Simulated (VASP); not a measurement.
Level of theory: PBE GGA, VASP's PBE PAW potentials (set 64) (plane waves; VASP).

The input files of a VASP run:

**INCAR**
```
! general
SYSTEM      = TiCo
PREC        = Normal
ENCUT       = 300
LREAL       = Auto   ! projection in real space or not
ISYM        = 0

! electronic loop
EDIFF       = 1E-5   ! SCF stop (eV)
NELM        = 100
NELMIN      = 4
ALGO        = Fast   ! Davidson, then RMM-DIIS

! smearing
ISMEAR      = -1   ! Fermi-Dirac
SIGMA       = 0.0259   ! width (eV)

! functional
GGA         = PE   ! PBE

! ions
IBRION      = 0   ! molecular dynamics
NSW         = 50   ! most ionic steps
ISIF        = 2
POTIM       = 1.5
TEBEG       = 300
TEEND       = 300
MDALGO      = 2
SMASS       = 1
RANDOM_SEED = 401709 0 0

! output
LWAVE       = F
LCHARG      = F
```

**KPOINTS**
```
kpoints
0
G
  1 1 1
0 0 0
```

File POSCAR:
```
TiCo
1
    5.9800000000     0.0000000000     0.0000000000
    0.0000000000     5.9800000000     0.0000000000
    0.0000000000     0.0000000000     5.9800000000
Ti Co
8 8
Direct
  0.0000000000   0.0000000000   0.0000000000
  0.0000000000   0.0000000000   0.5000000000
  0.0000000000   0.5000000000   0.0000000000
  0.0000000000   0.5000000000   0.5000000000
  0.5000000000   0.0000000000   0.0000000000
  0.5000000000   0.0000000000   0.5000000000
  0.5000000000   0.5000000000   0.0000000000
  0.5000000000   0.5000000000   0.5000000000
  0.2500000000   0.2500000000   0.2500000000
  0.2500000000   0.2500000000   0.7500000000
  0.2500000000   0.7500000000   0.2500000000
  0.2500000000   0.7500000000   0.7500000000
  0.7500000000   0.2500000000   0.2500000000
  0.7500000000   0.2500000000   0.7500000000
  0.7500000000   0.7500000000   0.2500000000
  0.7500000000   0.7500000000   0.7500000000
```

POTCAR, in this order: Ti_sv Co (PBE.64 set). Program: vasp_gam.

What VASP printed:

File OSZICAR:
```
...
RMM:   5    -0.118112269634E+03    0.19672E-04   -0.63374E-04   319   0.730E-02    0.984E-02
RMM:   6    -0.118112253521E+03    0.16113E-04   -0.31639E-04   311   0.513E-02    0.593E-02
RMM:   7    -0.118112256696E+03   -0.31745E-05   -0.19955E-04   267   0.378E-02    0.443E-02
RMM:   8    -0.118112257435E+03   -0.73901E-06   -0.12078E-04   231   0.323E-02    0.224E-02
RMM:   9    -0.118112259671E+03   -0.22369E-05   -0.74839E-05   200   0.279E-02
     42 T=   908. E= -.11501019E+03 F= -.11811226E+03 E0= -.11807660E+03  EK= 0.17596E+01 SP= 0.44E+00 SK= 0.90E+00
       N       E                     dE             d eps       ncg     rms          rms(c)
DAV:   1    -0.118168100893E+03   -0.55843E-01   -0.20893E-02   328   0.457E+00    0.419E-02
RMM:   2    -0.118168857851E+03   -0.75696E-03   -0.58576E-03   303   0.408E-01    0.282E-01
RMM:   3    -0.118168960418E+03   -0.10257E-03   -0.25099E-03   311   0.186E-01    0.204E-01
RMM:   4    -0.118168914931E+03    0.45487E-04   -0.97659E-04   341   0.108E-01    0.106E-01
RMM:   5    -0.118168879872E+03    0.35059E-04   -0.40964E-04   318   0.614E-02    0.478E-02
RMM:   6    -0.118168876216E+03    0.36560E-05   -0.21573E-04   290   0.434E-02    0.317E-02
RMM:   7    -0.118168883535E+03   -0.73190E-05   -0.14566E-04   239   0.340E-02    0.273E-02
RMM:   8    -0.118168885872E+03   -0.23370E-05   -0.82712E-05   205   0.301E-02
     43 T=   876. E= -.11501010E+03 F= -.11816889E+03 E0= -.11813266E+03  EK= 0.16993E+01 SP= 0.48E+00 SK= 0.98E+00
       N       E                     dE             d eps       ncg     rms          rms(c)
DAV:   1    -0.118221884774E+03   -0.53001E-01   -0.15966E-02   364   0.478E+00    0.678E-02
RMM:   2    -0.118224375675E+03   -0.24909E-02   -0.65504E-03   285   0.435E-01    0.748E-01
RMM:   3    -0.118222839475E+03    0.15362E-02   -0.24245E-03   276   0.246E-01    0.199E-01
RMM:   4    -0.118222565730E+03    0.27374E-03   -0.14611E-03   339   0.114E-01    0.102E-01
RMM:   5    -0.118222547977E+03    0.17753E-04   -0.52830E-04   310   0.640E-02    0.936E-02
RMM:   6    -0.118222546959E+03    0.10180E-05   -0.25653E-04   289   0.440E-02    0.615E-02
RMM:   7    -0.118222549826E+03   -0.28670E-05   -0.16578E-04   269   0.360E-02    0.426E-02
RMM:   8    -0.118222548779E+03    0.10475E-05   -0.87798E-05   218   0.284E-02
     44 T=   844. E= -.11501005E+03 F= -.11822255E+03 E0= -.11818580E+03  EK= 0.16358E+01 SP= 0.52E+00 SK= 0.11E+01
       N       E                     dE             d eps       ncg     rms          rms(c)
DAV:   1    -0.118273314436E+03   -0.50765E-01   -0.24595E-02   332   0.498E+00    0.885E-02
RMM:   2    -0.118277647076E+03   -0.43326E-02   -0.10435E-02   290   0.535E-01    0.103E+00
RMM:   3    -0.118274953655E+03    0.26934E-02   -0.35462E-03   262   0.315E-01    0.276E-01
RMM:   4    -0.118274443829E+03    0.50983E-03   -0.19223E-03   340   0.145E-01    0.216E-01
RMM:   5    -0.118274307257E+03    0.13657E-03   -0.68359E-04   318   0.895E-02    0.111E-01
RMM:   6    -0.118274277372E+03    0.29885E-04   -0.44245E-04   304   0.668E-02    0.874E-02
RMM:   7    -0.118274256576E+03    0.20796E-04   -0.24166E-04   288   0.515E-02    0.311E-02
RMM:   8    -0.118274259179E+03   -0.26031E-05   -0.16056E-04   256   0.382E-02    0.327E-02
RMM:   9    -0.118274260397E+03   -0.12180E-05   -0.10213E-04   227   0.338E-02    0.143E-02
RMM:  10    -0.118274264617E+03   -0.42203E-05   -0.85357E-05   220   0.313E-02
     45 T=   810. E= -.11500997E+03 F= -.11827426E+03 E0= -.11823704E+03  EK= 0.15707E+01 SP= 0.56E+00 SK= 0.11E+01
       N       E                     dE             d eps       ncg     rms          rms(c)
DAV:   1    -0.118324305073E+03   -0.50045E-01   -0.14852E-02   360   0.519E+00    0.824E-02
RMM:   2    -0.118327435415E+03   -0.31303E-02   -0.10513E-02   280   0.542E-01    0.779E-01
RMM:   3    -0.118325634968E+03    0.18004E-02   -0.35515E-03   265   0.294E-01    0.232E-01
RMM:   4    -0.118325343344E+03    0.29162E-03   -0.18648E-03   334   0.127E-01    0.940E-02
RMM:   5    -0.118325329304E+03    0.14040E-04   -0.62276E-04   307   0.755E-02    0.932E-02
RMM:   6    -0.118325345654E+03   -0.16350E-04   -0.33847E-04   288   0.503E-02    0.919E-02
RMM:   7    -0.118325340953E+03    0.47014E-05   -0.20025E-04   254   0.419E-02    0.558E-02
RMM:   8    -0.118325334747E+03    0.62057E-05   -0.11551E-04   242   0.340E-02    0.297E-02
RMM:   9    -0.118325334400E+03    0.34697E-06   -0.75074E-05   176   0.267E-02
     46 T=   777. E= -.11500994E+03 F= -.11832533E+03 E0= -.11828766E+03  EK= 0.15060E+01 SP= 0.61E+00 SK= 0.12E+01
       N       E                     dE             d eps       ncg     rms          rms(c)
DAV:   1    -0.118375938150E+03   -0.50603E-01   -0.20421E-02   344   0.538E+00    0.555E-02
RMM:   2    -0.118377861123E+03   -0.19230E-02   -0.77858E-03   297   0.461E-01    0.649E-01
RMM:   3    -0.118377224237E+03    0.63689E-03   -0.26522E-03   285   0.228E-01    0.267E-01
RMM:   4    -0.118376962912E+03    0.26133E-03   -0.13645E-03   325   0.130E-01    0.189E-01
RMM:   5    -0.118376859002E+03    0.10391E-03   -0.51776E-04   317   0.745E-02    0.989E-02
RMM:   6    -0.118376811871E+03    0.47131E-04   -0.25104E-04   298   0.516E-02    0.582E-02
RMM:   7    -0.118376803154E+03    0.87168E-05   -0.15033E-04   261   0.374E-02    0.248E-02
RMM:   8    -0.118376804970E+03   -0.18162E-05   -0.80035E-05   218   0.298E-02
     47 T=   744. E= -.11500991E+03 F= -.11837680E+03 E0= -.11833874E+03  EK= 0.14432E+01 SP= 0.65E+00 SK= 0.13E+01
       N       E                     dE             d eps       ncg     rms          rms(c)
DAV:   1    -0.118428614548E+03   -0.51811E-01   -0.16920E-02   368   0.556E+00    0.456E-02
RMM:   2    -0.118429427145E+03   -0.81260E-03   -0.72695E-03   290   0.454E-01    0.212E-01
RMM:   3    -0.118429604070E+03   -0.17692E-03   -0.29183E-03   309   0.201E-01    0.196E-01
RMM:   4    -0.118429599229E+03    0.48409E-05   -0.92143E-04   338   0.109E-01    0.137E-01
RMM:   5    -0.118429585859E+03    0.13370E-04   -0.43248E-04   309   0.645E-02    0.931E-02
RMM:   6    -0.118429570854E+03    0.15005E-04   -0.21241E-04   293   0.468E-02    0.619E-02
RMM:   7    -0.118429563508E+03    0.73455E-05   -0.13114E-04   268   0.350E-02    0.263E-02
RMM:   8    -0.118429563747E+03   -0.23836E-06   -0.72830E-05   217   0.272E-02
     48 T=   714. E= -.11500993E+03 F= -.11842956E+03 E0= -.11839115E+03  EK= 0.13835E+01 SP= 0.70E+00 SK= 0.13E+01
       N       E                     dE             d eps       ncg     rms          rms(c)
DAV:   1    -0.118483279695E+03   -0.53716E-01   -0.21208E-02   340   0.571E+00    0.656E-02
RMM:   2    -0.118485437383E+03   -0.21577E-02   -0.99467E-03   296   0.513E-01    0.588E-01
RMM:   3    -0.118484668569E+03    0.76881E-03   -0.29453E-03   279   0.261E-01    0.343E-01
RMM:   4    -0.118484480430E+03    0.18814E-03   -0.16691E-03   342   0.140E-01    0.222E-01
RMM:   5    -0.118484373122E+03    0.10731E-03   -0.72100E-04   324   0.837E-02    0.129E-01
RMM:   6    -0.118484300617E+03    0.72504E-04   -0.32441E-04   304   0.574E-02    0.747E-02
RMM:   7    -0.118484286131E+03    0.14486E-04   -0.18775E-04   298   0.410E-02    0.361E-02
RMM:   8    -0.118484284082E+03    0.20491E-05   -0.10261E-04   261   0.307E-02    0.233E-02
RMM:   9    -0.118484285386E+03   -0.13037E-05   -0.60067E-05   228   0.262E-02
     49 T=   685. E= -.11500999E+03 F= -.11848429E+03 E0= -.11844556E+03  EK= 0.13276E+01 SP= 0.75E+00 SK= 0.14E+01
       N       E                     dE             d eps       ncg     rms          rms(c)
DAV:   1    -0.118540640533E+03   -0.56356E-01   -0.14692E-02   348   0.586E+00    0.435E-02
RMM:   2    -0.118541500940E+03   -0.86041E-03   -0.56289E-03   294   0.406E-01    0.338E-01
RMM:   3    -0.118541463032E+03    0.37908E-04   -0.20477E-03   313   0.184E-01    0.214E-01
RMM:   4    -0.118541388726E+03    0.74306E-04   -0.77433E-04   337   0.104E-01    0.121E-01
RMM:   5    -0.118541344179E+03    0.44547E-04   -0.36736E-04   308   0.661E-02    0.564E-02
RMM:   6    -0.118541329444E+03    0.14735E-04   -0.16933E-04   296   0.469E-02    0.326E-02
RMM:   7    -0.118541330927E+03   -0.14821E-05   -0.11090E-04   261   0.363E-02    0.244E-02
RMM:   8    -0.118541331818E+03   -0.89152E-06   -0.70307E-05   214   0.317E-02
     50 T=   658. E= -.11501006E+03 F= -.11854133E+03 E0= -.11850236E+03  EK= 0.12761E+01 SP= 0.80E+00 SK= 0.15E+01
```

File OUTCAR:
```
------------------------ aborting loop because EDIFF is reached ----------------------------------------
  FORCE on cell =-STRESS in cart. coord.  units (eV):
  Direction    XX          YY          ZZ          XY          YZ          ZX
  --------------------------------------------------------------------------------------
  Total       10.8358095      6.3423238     10.8364579     -1.8737459      1.3714361      0.5064164
  in kB       81.1836164     47.5177034     81.1884743    -14.0384033     10.2750181      3.7941522
  external PRESSURE =      69.9632647 kB  Pullay stress =       0.0000000 kB
  kinetic pressure (ideal gas correction) =      6.50 kB
  total pressure  =     76.47 kB
  Total+kin.    87.314      53.470      88.619     -14.515      10.451       3.813
  volume of cell :      213.85
      direct lattice vectors                 reciprocal lattice vectors
     5.980000000  0.000000000  0.000000000     0.167224080  0.000000000  0.000000000
     0.000000000  5.980000000  0.000000000     0.000000000  0.167224080  0.000000000
     0.000000000  0.000000000  5.980000000     0.000000000  0.000000000  0.167224080
 POSITION                                       TOTAL-FORCE (eV/Angst)
 -----------------------------------------------------------------------------------
      5.94645      5.94923      5.90589        -1.539892      0.944993     -0.831223
      0.01112      5.97914      3.01718         0.409148      0.817420     -0.302699
      5.89103      3.00486      0.00600        -0.267068     -0.137389      0.046358
      5.93158      2.92680      2.95888         1.094239     -0.407183     -0.259382
      2.95575      0.00337      0.00056         0.331047     -0.540573     -0.424004
      2.93941      5.97782      3.06426         0.296870     -0.019731     -0.355556
      2.96792      3.03733      0.03716         0.545766      0.810217      1.020255
      2.92402      2.95070      3.04877         0.690060     -0.003538     -0.350935
      1.51688      1.09347      1.19991         0.943599      1.724636      0.594423
      1.58199      1.99020      4.90396         0.120773     -0.799021     -0.607087
      0.95279      4.86457      1.35140         1.098931     -1.310145      0.260067
      1.31370      4.40956      4.36819         1.449615     -0.816369      0.379070
      4.60758      1.35250      1.81814        -0.763594     -0.590373      1.359026
      4.55103      1.47300      4.31832        -1.277718      0.461080      0.044745
      4.64548      4.30744      1.60693        -1.786686     -0.734180     -0.187338
      5.02086      4.48674      4.27296        -1.344352      0.593371     -0.389438
 -----------------------------------------------------------------------------------
    total drift:                                0.000737     -0.006787     -0.003719
  FREE ENERGIE OF THE ION-ELECTRON SYSTEM (eV)
  ---------------------------------------------------
  free  energy   TOTEN  =      -118.5413318181 eV

  energy  without entropy=     -118.4633853440  energy(sigma->0) =     -118.50235858
  ENERGY OF THE ELECTRON-ION-THERMOSTAT SYSTEM (eV)
  ---------------------------------------------------
% ion-electron   TOTEN  =      -118.541332  see above
  kinetic energy EKIN   =         1.276063
  kin. lattice  EKIN_LAT=         0.000000  (temperature  658.13 K)
  nose potential ES     =         0.795420
  nose kinetic   EPS    =         1.459786
  ---------------------------------------------------
  total energy   ETOTAL =      -115.010063 eV
```
(Selected blocks of OUTCAR.)

**CONTCAR**
```
TiCo
   1.00000000000000
     5.9800000000000004    0.0000000000000000    0.0000000000000000
     0.0000000000000000    5.9800000000000004    0.0000000000000000
     0.0000000000000000    0.0000000000000000    5.9800000000000004
  Ti              Co
     8     8
Direct
    -0.0056106011874636   -0.0051462350946347   -0.0123934146585042
     0.0018593726587046   -0.0001433058065021    0.5045445054961367
    -0.0148777973214756    0.5024847585252141    0.0010027837753612
    -0.0080965345344247    0.4894316476373173    0.4947963854455510
     0.4942725664526435    0.0005643710705288    0.0000940852571733
     0.4915403922218506   -0.0003651102165251    0.5124172498198079
     0.4963083784766774    0.5079148672191256    0.0062148755456148
     0.4889665607390821    0.4934287779630813    0.5098277560408283
     0.2536588086229440    0.1828538585192560    0.2006545642781656
     0.2645476533045238    0.3328088123416979    0.8200608140790732
     0.1593293051537812    0.8134728882479171    0.2259863733504378
     0.2196822142748309    0.7373848626621343    0.7304664771163049
     0.7704979446535659    0.2261710949293322    0.3040365605414652
     0.7610417676748488    0.2463207093524982    0.7221270072491761
     0.7768367676382349    0.7203078334591643    0.2687174448710736
     0.8396082481987975    0.7502913865414953    0.7145419319579109
```

**stdout**
```
...
       N       E                     dE             d eps       ncg     rms          rms(c)
DAV:   1    -0.118428614548E+03   -0.51811E-01   -0.16920E-02   368   0.556E+00    0.456E-02
RMM:   2    -0.118429427145E+03   -0.81260E-03   -0.72695E-03   290   0.454E-01    0.212E-01
RMM:   3    -0.118429604070E+03   -0.17692E-03   -0.29183E-03   309   0.201E-01    0.196E-01
RMM:   4    -0.118429599229E+03    0.48409E-05   -0.92143E-04   338   0.109E-01    0.137E-01
RMM:   5    -0.118429585859E+03    0.13370E-04   -0.43248E-04   309   0.645E-02    0.931E-02
RMM:   6    -0.118429570854E+03    0.15005E-04   -0.21241E-04   293   0.468E-02    0.619E-02
RMM:   7    -0.118429563508E+03    0.73455E-05   -0.13114E-04   268   0.350E-02    0.263E-02
RMM:   8    -0.118429563747E+03   -0.23836E-06   -0.72830E-05   217   0.272E-02
     48 T=   714. E= -.11500993E+03 F= -.11842956E+03 E0= -.11839115E+03  EK= 0.13835E+01 SP= 0.70E+00 SK= 0.13E+01
 bond charge predicted
 prediction of wavefunctions
       N       E                     dE             d eps       ncg     rms          rms(c)
DAV:   1    -0.118483279695E+03   -0.53716E-01   -0.21208E-02   340   0.571E+00    0.656E-02
RMM:   2    -0.118485437383E+03   -0.21577E-02   -0.99467E-03   296   0.513E-01    0.588E-01
RMM:   3    -0.118484668569E+03    0.76881E-03   -0.29453E-03   279   0.261E-01    0.343E-01
RMM:   4    -0.118484480430E+03    0.18814E-03   -0.16691E-03   342   0.140E-01    0.222E-01
RMM:   5    -0.118484373122E+03    0.10731E-03   -0.72100E-04   324   0.837E-02    0.129E-01
WARNING in EDDRMM: call to ZHEGV failed, returncode =   6  3     33
RMM:   6    -0.118484300617E+03    0.72504E-04   -0.32441E-04   304   0.574E-02    0.747E-02
RMM:   7    -0.118484286131E+03    0.14486E-04   -0.18775E-04   298   0.410E-02    0.361E-02
RMM:   8    -0.118484284082E+03    0.20491E-05   -0.10261E-04   261   0.307E-02    0.233E-02
RMM:   9    -0.118484285386E+03   -0.13037E-05   -0.60067E-05   228   0.262E-02
     49 T=   685. E= -.11500999E+03 F= -.11848429E+03 E0= -.11844556E+03  EK= 0.13276E+01 SP= 0.75E+00 SK= 0.14E+01
 bond charge predicted
 prediction of wavefunctions
       N       E                     dE             d eps       ncg     rms          rms(c)
DAV:   1    -0.118540640533E+03   -0.56356E-01   -0.14692E-02   348   0.586E+00    0.435E-02
RMM:   2    -0.118541500940E+03   -0.86041E-03   -0.56289E-03   294   0.406E-01    0.338E-01
RMM:   3    -0.118541463032E+03    0.37908E-04   -0.20477E-03   313   0.184E-01    0.214E-01
RMM:   4    -0.118541388726E+03    0.74306E-04   -0.77433E-04   337   0.104E-01    0.121E-01
RMM:   5    -0.118541344179E+03    0.44547E-04   -0.36736E-04   308   0.661E-02    0.564E-02
RMM:   6    -0.118541329444E+03    0.14735E-04   -0.16933E-04   296   0.469E-02    0.326E-02
RMM:   7    -0.118541330927E+03   -0.14821E-05   -0.11090E-04   261   0.363E-02    0.244E-02
RMM:   8    -0.118541331818E+03   -0.89152E-06   -0.70307E-05   214   0.317E-02
     50 T=   658. E= -.11501006E+03 F= -.11854133E+03 E0= -.11850236E+03  EK= 0.12761E+01 SP= 0.80E+00 SK= 0.15E+01
Information: wavefunction orthogonal band   99  0.8976
 bond charge predicted
 prediction of wavefunctions
 wavefunctions rotated
```

In an earlier step the electronic loop reached NELM without converging; the steps shown met EDIFF. The Γ point alone is far too coarse for a metal in a 16-atom cell: the atoms leave their CsCl sites, the potential energy falls and the temperature runs far above the 300 K set. This is an artefact of the sampling, not the behaviour of TiCo, and the last values are not results.

At this cut-off the stress carries a Pulay error, which pulls relaxed volumes low.

The cell is a supercell, built from TiCo (CsCl type). Its lattice is the typed one, not relaxed at this level. The run is not spin-polarised, so no magnetic state was tried.
